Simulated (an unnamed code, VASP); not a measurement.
# Cross-check of C (V_C) between VASP and the unnamed code, part 2 of 2

One calculation is typed for both programs; each brings its own data sets. How far apart do they land? The cell is taken from a series of runs on this material, whose earlier steps may have relaxed, scaled, displaced or heated it; both programs get it as it stands.

VASP 6.6.1 and the unnamed code.

So far. Step 2 (VASP: single point, PBE0 form with 17 % exact exchange): The run ends at a pressure of 22.77 GPa, with forces up to 0.062 eV/Å.

In doubt: a hybrid run on one k-point, which bears on gaps, levels and energies.

### 3. The unnamed code: single point, PBE0 form with 17 % exact exchange

Level of this step: the unnamed code beside VASP: Kohn-Sham DFT, plane waves, PBE0 form with 17 % exact exchange (unnamed code).

The unnamed code runs on its default PAW (the set named soft_2) files.

The same cell, functional and mesh now go to the unnamed code.

input.yaml reads:

```yaml
crystal:
  checkpoint: "../qm2.relax.run"
  host: checkpoint
total_charge: -2
basis:
  ecutwfc: 420
  xc_grid: 2
hamiltonian:
  xc: { preset: pbe0, exx: 0.17 }
kpoints:
  mp_grid: { grid: [1, 1, 1] }
scf:
  occupations: { method: fixed }
  max_iter: 100
output:
  forces: true
  charged_corrections:
    epsilon: 5.87
    static_epsilon: 5.87
    defect_position: [0.25, 0.25, 0.25]
  eigenvalues: true
  eigenstates: { localisation: true }
  populations: true
checkpoint:
  read: "../qm2.relax.run"
  write: "../qm2.hyb.run"
  compress: false
  write_wavefunctions: false
  write_every: 100000
```

Run with:

```sh
$ dft run input.yaml --threads 4 --pin off --max-ram 9420MiB --backend cpu --events-out ev --progress --plain --runs-dir out
```

Numbers of over 12 decimals in the logs are rounded to 6 here.

The program printed:

```text
Warning: checkpoint.read: hamiltonian.xc differs: saved pbe, current {"exchange":"pbe","correlation":"pbe","exx":{"coeff":0.17,"omega":null}}; the SCF iterates under this deck's functional from the saved state
crystal.checkpoint: the structure is that of <dir>, a `relax` run, at its step 8: its result, under pbe at a charge of -2 e; 31 atoms read, 0 with a starting moment; this deck's functional is {"exchange":"pbe","correlation":"pbe","exx":{"coeff":0.17,"omega":null}}; crystal.structure_sha256 for this input is
Engine: dft, aarch64-unknown-linux-gnu
Pseudopotentials: kind: paw
Pseudopotential: C, paw, valence charge 4, recommended cutoff 420 eV (normal), C.paw
Functional definition: unnamed
  parameter a_1 = 0.17
  exchange = (1 - a_1)*pbe_x + a_1*exact_x
  correlation = pbe_c
davidson cushion auto → on  (no smearing: the cushion is to keep the highest requested band from converging to the state above it; pin scf.eigensolver.cushion to override)
Crystal: 31 atoms, lattice volume = 182.236 Å³
Basis set: ecut = 420 eV, 3559 PW (Γ), exchange–correlation on 90×90×90 points (8 copies of the dense FFT grid, shifted against one another)
Bands: 94, of which v1, the nominal top of the filled ones, is band 63 counted from 1 (62 counted from 0)
Symmetry: 1 space group operations
Space group: P1 (ITA 1), of the structure as read, at distance tolerance 5.7e-5 Å
k-points: 1
Non-local potential: C, projectors of the file, l = 0: 2, l = 1: 2, l = 2: 1
PAW form: soft (Blöchl's): semilocal exchange-correlation on the pseudo side does not see the compensation charge
PAW frozen core: C, regenerated for the run's functional, and the local potential with it (the file was generated under x = pbe(κ = 0.804, μ = 0.219515), c = pbe(β = 0.066725))
PAW one-centre angular grid: C, 110 points (default); XC on 64 Gauss nodes
Initial density: read from a saved state, or passed on in memory by an earlier SCF of this step, an earlier step, the calling program or the single point that the run made first
Initial wavefunctions: pseudopotential atomic-orbital guess
Functional: x = pbe(κ = 0.804, μ = 0.219515), c = pbe(β = 0.066725), warm-up for x = 0.83 pbe(κ = 0.804, μ = 0.219515) + 0.17 exact, c = pbe(β = 0.066725)
iter 1 solved again at ethr=1.03e-7 eV; its pass at ethr=1.00e-1 eV (dr2=1.30e-4 eV) is discarded
SCF iter   1: F=—  HF=-7735.349047 eV  |F-HF|=—  |Δ(HF+E_count)|=         —  Δρ=1.59e-4  dr2=2.69e-5  ethr=1.03e-7  ⟨swp⟩=9.0  Hψ=826  notcnv=0
preconditioner: auto → none  [insulator: Δε(μ)=0.355 eV  Ē_g=16.411 eV  n_scr=54 (ndim 8)  ℏωp=30.9 eV  f_vac=0.000]
SCF iter   2: F=-7735.349034 eV  HF=-7735.349037 eV  |F-HF|=2.93e-6  |Δ(HF+E_count)|=   1.05e-5  Δρ=6.26e-5  dr2=4.54e-6  ethr=2.14e-8  ⟨swp⟩=3.0  Hψ=212  notcnv=0
SCF 1 stopped early in 2 iterations: F = -7735.349034 eV  dr2 = 4.54e-6
  greatest PAW one-centre occupation: 0.650 electrons in one spin orbital (limit 2), on the C atom at site 28 (counted from 0), in its partial waves of l = 0
Initial density: handed on by an earlier stage of this run
Initial wavefunctions: those handed on with the density
Functional: x = 0.83 pbe(κ = 0.804, μ = 0.219515) + 0.17 exact, c = pbe(β = 0.066725)
Exchange kernel: α = 0.1700, full range, Wigner–Seitz truncation, v(0) = 1114.5159 eV·Å³, q-mesh 1×1×1, nearest image of the exchange supercell L = 6.19 Å, pair-density grid 25×25×25, without the augmentation charges, whose exchange is taken in its separable form (sized by the pseudopotential files, 36×36×36 at the most)
Frozen-core exchange: fock
SCF iter   1: F=—  HF=-7737.628632 eV  |F-HF|=—  |Δ(HF+E_count)|=         —  Δρ=7.15e-3  dr2=4.66e-2  ethr=3.60e-8  ⟨swp⟩=9.0  Hψ=615  notcnv=0
preconditioner: auto → none  [insulator: Δε(μ)=1.378 eV  Ē_g=18.554 eV  n_scr=54 (ndim 8)  ℏωp=30.9 eV  f_vac=0.000]
SCF iter   2: F=—  HF=-7737.611892 eV  |F-HF|=—  |Δ(HF+E_count)|=   1.67e-2  Δρ=3.03e-3  dr2=7.66e-3  ethr=3.60e-8  ⟨swp⟩=7.0  Hψ=454  notcnv=0
SCF iter   3: F=—  HF=-7737.624689 eV  |F-HF|=—  |Δ(HF+E_count)|=   1.28e-2  Δρ=1.30e-3  dr2=4.28e-3  ethr=3.60e-8  ⟨swp⟩=7.0  Hψ=427  notcnv=0
SCF iter   4: F=—  HF=-7737.623994 eV  |F-HF|=—  |Δ(HF+E_count)|=   6.95e-4  Δρ=8.53e-4  dr2=2.69e-3  ethr=3.60e-8  ⟨swp⟩=6.0  Hψ=415  notcnv=0
SCF iter   5: F=—  HF=-7737.623528 eV  |F-HF|=—  |Δ(HF+E_count)|=   4.66e-4  Δρ=3.20e-4  dr2=3.85e-4  ethr=3.60e-8  ⟨swp⟩=5.0  Hψ=347  notcnv=0
SCF iter   6: F=—  HF=-7737.623456 eV  |F-HF|=—  |Δ(HF+E_count)|=   7.16e-5  Δρ=1.14e-4  dr2=4.73e-5  ethr=3.60e-8  ⟨swp⟩=4.0  Hψ=276  notcnv=0
SCF iter   7: F=—  HF=-7737.623674 eV  |F-HF|=—  |Δ(HF+E_count)|=   2.18e-4  Δρ=1.30e-4  dr2=4.34e-5  ethr=1.24e-8  ⟨swp⟩=5.0  Hψ=318  notcnv=0
SCF iter   8: F=-7737.623663 eV  HF=-7737.623664 eV  |F-HF|=1.37e-6  |Δ(HF+E_count)|=   9.84e-6  Δρ=2.47e-5  dr2=2.99e-6  ethr=1.24e-8  ⟨swp⟩=4.0  Hψ=253  notcnv=0
SCF 2 stopped early in 8 iterations: F = -7737.623663 eV  dr2 = 2.99e-6
  Residual-converged pass: ⟨swp⟩=4.0  Hψ=239  notcnv=0  max |occ|·‖R‖ = 5.4e-6 eV (tolerance 6.7e-6 eV)  dr2=2.98e-6  dr2_onsite=1.38e-8  max |Δocc| = 0.0e0
  greatest PAW one-centre occupation: 0.652 electrons in one spin orbital (limit 2), on the C atom at site 28 (counted from 0), in its partial waves of l = 0
hybrid outer 1: dexx = +1.447e-2 eV, tail = 7.61e-6 eV
[...]
SCF iter   3: F=—  HF=-7737.623597 eV  |F-HF|=—  |Δ(HF+E_count)|=   2.98e-7  Δρ=9.69e-6  dr2=3.20e-7  ethr=9.67e-12  ⟨swp⟩=5.0  Hψ=312  notcnv=0
SCF iter   4: F=—  HF=-7737.623597 eV  |F-HF|=—  |Δ(HF+E_count)|=   7.19e-9  Δρ=9.97e-6  dr2=2.69e-7  ethr=9.67e-12  ⟨swp⟩=5.0  Hψ=301  notcnv=0
SCF iter   5: F=—  HF=-7737.623597 eV  |F-HF|=—  |Δ(HF+E_count)|=   6.04e-8  Δρ=3.82e-6  dr2=8.00e-8  ethr=9.67e-12  ⟨swp⟩=5.0  Hψ=335  notcnv=0
SCF iter   6: F=—  HF=-7737.623597 eV  |F-HF|=—  |Δ(HF+E_count)|=   1.12e-8  Δρ=1.36e-6  dr2=2.00e-8  ethr=9.67e-12  ⟨swp⟩=4.0  Hψ=271  notcnv=0
SCF iter   7: F=-7737.623597 eV  HF=-7737.623597 eV  |F-HF|=4.07e-10  |Δ(HF+E_count)|=   2.02e-8  Δρ=5.78e-7  dr2=8.94e-10  ethr=3.14e-12  ⟨swp⟩=4.0  Hψ=304  notcnv=0
SCF 3 converged in 7 iterations: F = -7737.623597 eV  dr2 = 8.94e-10
  Residual-converged pass: ⟨swp⟩=2.0  Hψ=159  notcnv=0  max |occ|·‖R‖ = 1.2e-6 eV (tolerance 1.5e-6 eV)  dr2=8.93e-10  dr2_onsite=1.21e-11  max |Δocc| = 0.0e0
hybrid outer 2: dexx = +3.808e-7 eV, tail = 1.91e-9 eV, Δε = 6.30e-4 eV (about 1.29e-5 eV left of the loop's levels), ΔF = 1.40e-3 eV/Å (tail 1.09e-4)
WARN: the filled states extend beyond the cell (their overlap across the Brillouin zone is 0.111, against 0 in a metal and nearly 1 for localised states). With one k-point a hybrid's gap, moments and forces can then be wrong. Use a denser k-mesh, or a larger cell for a defect
hybrid SCF converged: 2 outer / 15 inner (+2 warm-up), last move |dexx| = 3.81e-7 eV, tail = 1.91e-9 eV
Stability not checked: this state was not tested for a lower state beside it, because the functional holds exact exchange (a hybrid, or Hartree-Fock), whose exchange loop this test does not read (fock_operator; see scf.lower_state_search)
Free energy (F): -7737.623597 eV
Frozen-core exchange: fock
Harris-Foulkes:  -7737.623597 eV  (|F-HF|=4.07e-10)
Internal energy: -7737.623597 eV  (E = F + TS)
E sigma→0 (E₀):  -7737.623597 eV
Fermi energy:    14.517586 eV
--- Per-component energies (eV) ---
  E_band       = 334.922585
  E_kinetic    = 2915.941966
  E_local      = -2130.309407  (includes V_loc(G=0)·N_el)
  E_nonlocal   = 823.564453
  E_hartree    = 498.080133
  E_xc         = -1297.915945
  E_vxc        = -1610.966515  (∫ρ·V_xc dr)
  E_exx        = -231.029944  (= α·E_x^exact, valence–valence)
  E_paw        = -3082.304433  (= ΣΔE_a)
  E_vpaw       = -197.408793  (= ΣTr[D̂ρ^β])
  E_aug_tail   = 0.000278  (compensation charges beyond the density's cutoff)
  E_ewald      = -5233.288115
  E_core_change = -0.362582  (= ΣΔE_core)
  E_smearing   = -0.000000  (= −TS)
  E_closure    = 0.000000  (closes the sum)
  E_deformation_potential = -41.614682  (in the stress; not in F)
  Σ components = -7737.623597   (vs F -7737.623597, Δ=0.00e0)
--- Forces (eV/Å), atoms counted from 1 ---
  atom   1  C     -0.02118768     0.02865523    -0.02312088
  atom   2  C     -0.00813135    -0.02137548     0.00026869
  atom   3  C      0.00646166    -0.00258773    -0.01039923
  atom   4  C     -0.01800103     0.00604127    -0.00764870
  atom   5  C     -0.00484022    -0.00413947     0.01267956
  atom   6  C      0.02473470    -0.02607283    -0.02641273
  atom   7  C      0.03268848     0.02479576     0.02945369
  atom   8  C     -0.01093833     0.00713029    -0.01139960
  atom   9  C     -0.00324078     0.02111711    -0.00080529
  atom  10  C     -0.02794949    -0.02741625     0.02426355
  atom  11  C     -0.01298159    -0.00272262     0.00606047
  atom  12  C      0.00393514     0.00415064     0.00908316
  atom  13  C      0.01332040    -0.00834188    -0.00464428
  atom  14  C     -0.00221804    -0.02084624    -0.00414712
  atom  15  C      0.00317879     0.02012684     0.00696144
  atom  16  C      0.00852270     0.00209558    -0.00118814
  atom  17  C     -0.03404762    -0.04694137     0.01495640
  atom  18  C      0.03357291     0.00845091    -0.03099912
  atom  19  C      0.03609775    -0.04894975    -0.01017826
  atom  20  C     -0.02847194    -0.00862854    -0.03647911
  atom  21  C     -0.01175167     0.04724389    -0.03589046
  atom  22  C     -0.00910270    -0.04729374     0.03581841
  atom  23  C      0.00032709    -0.00228334     0.00085505
  atom  24  C     -0.03566681     0.04954383    -0.01411657
  atom  25  C     -0.02907686     0.00406529     0.03390688
  atom  26  C      0.03429728     0.04420752     0.00733860
  atom  27  C      0.02957568    -0.00372755     0.03301722
  atom  28  C      0.01006844    -0.04594184    -0.03523957
  atom  29  C      0.00393742     0.00159455     0.00186433
  atom  30  C      0.01519056     0.04558533     0.03521176
  atom  31  C      0.00169566     0.00245878     0.00092814
  max |Σ_I F_I| component: 5.79e-6 eV/Å
--- Charged-cell corrections in eV (Makov–Payne, q = -2.000 e, ε = 5.870) ---
  F (periodic)     = -7737.623597  (uncorrected; the corrections below are reported, never added to it)
  E_corr1          = +2.499570  (monopole, q²α_M/2εL)
  F Makov-Payne    = -7735.124027  (F + E_corr1; no measured alignment; for a localised charge, not one spread in a band: unchecked)
  no potential alignment in this run, which stands beside a crystal: run the host's input off dft write-host-input, and read the two finished runs by dft place-levels (neither reads a slab, a wire or a sheet, whose cell leaves a vacuum)
--- Band table (eV) ---
  k-point 0: bands = [... 59 lower, 10.9096, 10.9097, 14.5175, 14.5176, 15.8995, 18.0246, 18.0783, 18.0785, ... 27 higher]
--- Löwdin populations: 31 sites ---
  site symbol       q [e]
     0      C      4.2420
     1      C      4.0244
     2      C      4.0231
     3      C      4.0232
     4      C      4.0231
     5      C      4.2418
     6      C      4.2416
     7      C      4.0232
     8      C      4.0244
     9      C      4.2418
    10      C      4.0231
    11      C      4.0231
    12      C      4.0231
    13      C      4.0244
    14      C      4.0244
    15      C      4.0231
    16      C      4.0101
    17      C      4.0060
    18      C      4.0102
    19      C      4.0059
    20      C      4.0101
    21      C      4.0102
    22      C      4.0208
    23      C      4.0101
    24      C      4.0060
    25      C      4.0102
    26      C      4.0060
    27      C      4.0101
    28      C      4.0182
    29      C      4.0102
    30      C      4.0208
  spilling = 0.004646 (of n_electrons = 126.000000)
```

Run time: 4.8 s. Hardware: 4 threads of Arm Neoverse V2, shared host; peak memory 0.51 GiB.

### 4. Comparison

Known differences besides the potentials themselves: exact exchange at q = 0 is treated differently, which shows on coarse meshes; VASP keeps PBE cores, the unnamed code makes them for the functional; fixed occupations in the unnamed code, narrow Gaussian smearing in VASP; the cutoff is 420 eV in the unnamed code and 520 eV in VASP (PREC = Accurate, projectors in real space); VASP takes a coarser grid for exact exchange (PRECFOCK = Fast). Total energies have different zeros and are not compared.

Both answers:

```tsv
quantity	unnamed code	VASP	difference
gap on the k mesh (eV)	1.382	1.584	-0.202
```

Forces on 10 of the 31 atoms, those with the largest forces and the largest differences (eV/Å; atoms numbered as in POSCAR):

```tsv
atom	unnamed code x, y, z	VASP x, y, z
C1	-0.021, 0.029, -0.023	-0.005, 0.033, -0.005
C6	0.025, -0.026, -0.026	0.007, -0.033, -0.009
C7	0.033, 0.025, 0.029	0.016, 0.034, 0.016
C17	-0.034, -0.047, 0.015	-0.033, -0.045, 0.027
C19	0.036, -0.049, -0.010	0.034, -0.045, -0.017
C21	-0.012, 0.047, -0.036	-0.017, 0.042, -0.035
C22	-0.009, -0.047, 0.036	-0.016, -0.044, 0.037
C24	-0.036, 0.050, -0.014	-0.033, 0.047, -0.021
C28	0.010, -0.046, -0.035	0.017, -0.040, -0.033
C30	0.015, 0.046, 0.035	0.022, 0.043, 0.036
```

The forces differ by 6.9 meV/Å r.m.s., which is 30.4 % of the r.m.s. force of 0.023 eV/Å (both taken over all components). A gap on the mesh is an upper bound, since the band edges may lie between its points. The cell carries a charge of -2 e against a uniform background, so its pressure also hangs on how the neutralising background is counted, and in a defect's cell a gap may be the spacing between its levels.

### 5. What came out

```
difference in gap on the k mesh (single point, PBE0 form with 17 % exact exchange) : -0.20 eV
r.m.s. force difference (single point, PBE0 form with 17 % exact exchange)         : 6.9 meV/Å
```

In words: The difference in gap on the k mesh is -0.20 eV (single point, PBE0 form with 17 % exact exchange), beyond the 0.08 eV picked in this series as the mark of a large difference. What causes the difference of the single point, PBE0 form with 17 % exact exchange pair stays open here. How closely two codes agree says nothing of how well the functional describes the real material.

[Lines on the potential files, build, host, timing and source positions are cut from VASP's logs without a mark.]

[Logs are printed without paths, hosts, clocks, repeated set-up lines and the standing remarks that a program may print on its own settings, such as how far it seeks lower states.]

[Hosts, paths, dates, database ids (printed as entryN), source tags and the programs' standing remarks are cut or masked in the printed files.]

[VASP runs that did not converge can be left out without a line of their own.]
